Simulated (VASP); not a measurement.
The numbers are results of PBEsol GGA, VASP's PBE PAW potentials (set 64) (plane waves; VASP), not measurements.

The input files of a VASP run:

KPOINTS:
```
Automatic
0
G
  5 5 4
```

**INCAR**
```
LASPH = .TRUE.   ! aspherical one-centre terms
ENCUT = 500   ! plane-wave cut-off (eV)
ALGO = Normal
LMAXMIX = 4   ! l cut-off of mixed one-centre charges
LATTICE_CONSTRAINTS = .FALSE. .FALSE. .TRUE.
SYSTEM = CdTe
LCHARG = .FALSE.
NSW = 30
EDIFF = 1E-6
LWAVE = .FALSE.
SIGMA = 0.05
ISMEAR = 0
LREAL = .FALSE.   ! projection in real space or not
IBRION = 2   ! conjugate gradients
PREC = Accurate
GGA = PS
EDIFFG = -0.01   ! ionic stop
ISIF = 3   ! ions, shape and volume
NELM = 100
```

### POSCAR
```
CdTe
1
    4.6736930400     0.0000000000     0.0000000000
    0.0000000000     4.5820520000     0.0000000000
    0.0000000000     0.0000000000     6.4281600000
Cd Te
2 2
Direct
  0.0000000000   0.0000000000   0.0000000000
  0.5000000000   0.5000000000   0.5000000000
  0.5000000000   0.0000000000   0.2500000000
  0.0000000000   0.5000000000   0.7500000000
```

POTCAR, in this order: Cd Te (PBE.64 set). Program: vasp_std.

Output of the run:

**OSZICAR**
```
       N       E                     dE             d eps       ncg     rms          rms(c)
DAV:   1     0.220033021527E+03    0.22003E+03   -0.16049E+04  1196   0.137E+03
DAV:   2    -0.391728982458E+00   -0.22042E+03   -0.21570E+03  1320   0.324E+02
DAV:   3    -0.113373679018E+02   -0.10946E+02   -0.10920E+02  1428   0.737E+01
DAV:   4    -0.114731961827E+02   -0.13583E+00   -0.13579E+00  1494   0.724E+00
DAV:   5    -0.114746105642E+02   -0.14144E-02   -0.14143E-02  1452   0.758E-01    0.779E+00
DAV:   6    -0.109928341901E+02    0.48178E+00   -0.12325E+00  1272   0.120E+01    0.631E+00
DAV:   7    -0.109621257681E+02    0.30708E-01   -0.36432E-01  1266   0.336E+00    0.254E+00
DAV:   8    -0.109596487374E+02    0.24770E-02   -0.29643E-02  1326   0.199E+00    0.776E-01
DAV:   9    -0.109596725120E+02   -0.23775E-04   -0.30643E-03  1338   0.613E-01    0.220E-01
DAV:  10    -0.109596105319E+02    0.61980E-04   -0.50874E-04  1314   0.225E-01    0.783E-02
DAV:  11    -0.109596594637E+02   -0.48932E-04   -0.31111E-04  1326   0.145E-01    0.428E-02
DAV:  12    -0.109596496041E+02    0.98597E-05   -0.46121E-05  1386   0.682E-02    0.287E-02
DAV:  13    -0.109596491990E+02    0.40506E-06   -0.12120E-05  1326   0.176E-02    0.244E-02
DAV:  14    -0.109596501622E+02   -0.96321E-06   -0.20854E-06  1030   0.847E-03
   1 F= -.10959650E+02 E0= -.10959650E+02  d E =-.109597E+02
       N       E                     dE             d eps       ncg     rms          rms(c)
DAV:   1    -0.109610977581E+02   -0.14486E-02   -0.60598E-01  1212   0.494E+00    0.160E-01
DAV:   2    -0.109615261583E+02   -0.42840E-03   -0.49494E-03  1392   0.468E-01    0.438E-02
DAV:   3    -0.109615199368E+02    0.62214E-05   -0.59427E-05  1290   0.548E-02    0.298E-02
DAV:   4    -0.109615164206E+02    0.35162E-05   -0.12528E-05  1380   0.226E-02    0.746E-03
DAV:   5    -0.109615163985E+02    0.22170E-07   -0.82954E-07   710   0.664E-03
   2 F= -.10961516E+02 E0= -.10961516E+02  d E =-.186624E-02
       N       E                     dE             d eps       ncg     rms          rms(c)
DAV:   1    -0.109615041128E+02    0.12308E-04   -0.14111E+00  1200   0.754E+00    0.244E-01
DAV:   2    -0.109625019027E+02   -0.99779E-03   -0.11533E-02  1398   0.717E-01    0.653E-02
DAV:   3    -0.109624877159E+02    0.14187E-04   -0.13801E-04  1290   0.835E-02    0.447E-02
DAV:   4    -0.109624798817E+02    0.78342E-05   -0.29402E-05  1356   0.346E-02    0.112E-02
DAV:   5    -0.109624799894E+02   -0.10768E-06   -0.20213E-06   942   0.100E-02
   3 F= -.10962480E+02 E0= -.10962480E+02  d E =-.282983E-02
```

### OUTCAR
```
------------------------ aborting loop because EDIFF is reached ----------------------------------------
  FORCE on cell =-STRESS in cart. coord.  units (eV):
  Direction    XX          YY          ZZ          XY          YZ          ZX
  --------------------------------------------------------------------------------------
  Total       -0.5239188      0.1240651     -0.0236155      0.0000000      0.0000000      0.0000000
  in kB       -6.0950257      1.4433148     -0.2747314      0.0000000      0.0000000      0.0000000
  external PRESSURE =      -1.6421474 kB  Pullay stress =       0.0000000 kB
  volume of cell :      137.72
      direct lattice vectors                 reciprocal lattice vectors
     4.673693040  0.000000000  0.000000000     0.213963560  0.000000000  0.000000000
     0.000000000  4.582052000  0.000000000     0.000000000  0.218242831  0.000000000
     0.000000000  0.000000000  6.431005268     0.000000000  0.000000000  0.155496685
  FREE ENERGIE OF THE ION-ELECTRON SYSTEM (eV)
  ---------------------------------------------------
  free  energy   TOTEN  =       -10.9624799894 eV

  energy  without entropy=      -10.9624799894  energy(sigma->0) =      -10.96247999

 reached required accuracy - stopping structural energy minimisation
```
(Selected blocks of OUTCAR.)

**CONTCAR**
```
CdTe
   1.00000000000000
     4.6736930399999999    0.0000000000000000    0.0000000000000000
     0.0000000000000000    4.5820520000000000    0.0000000000000000
     0.0000000000000000    0.0000000000000000    6.4310052680655430
  Cd              Te
     2     2
Direct
     0.0000000000000000    0.0000000000000000    0.0020935184590883
     0.5000000000000000    0.5000000000000000    0.5020935184590883
     0.5000000000000000    0.0000000000000000    0.2479064815409117
     0.0000000000000000    0.5000000000000000    0.7479064815409117
```

The compound is CdTe in the zinc blende structure. This cell is a bulk model of a (001) film, held at an in-plane strain of +2 % and +0 % along its first two axes. The strain is counted from a set cubic lattice constant of 6.48 Å, not from one relaxed with PBEsol, so the change in c from 6.48 Å isn't purely the response to the strain. Symmetry was kept, so distortions that lower it aren't found.
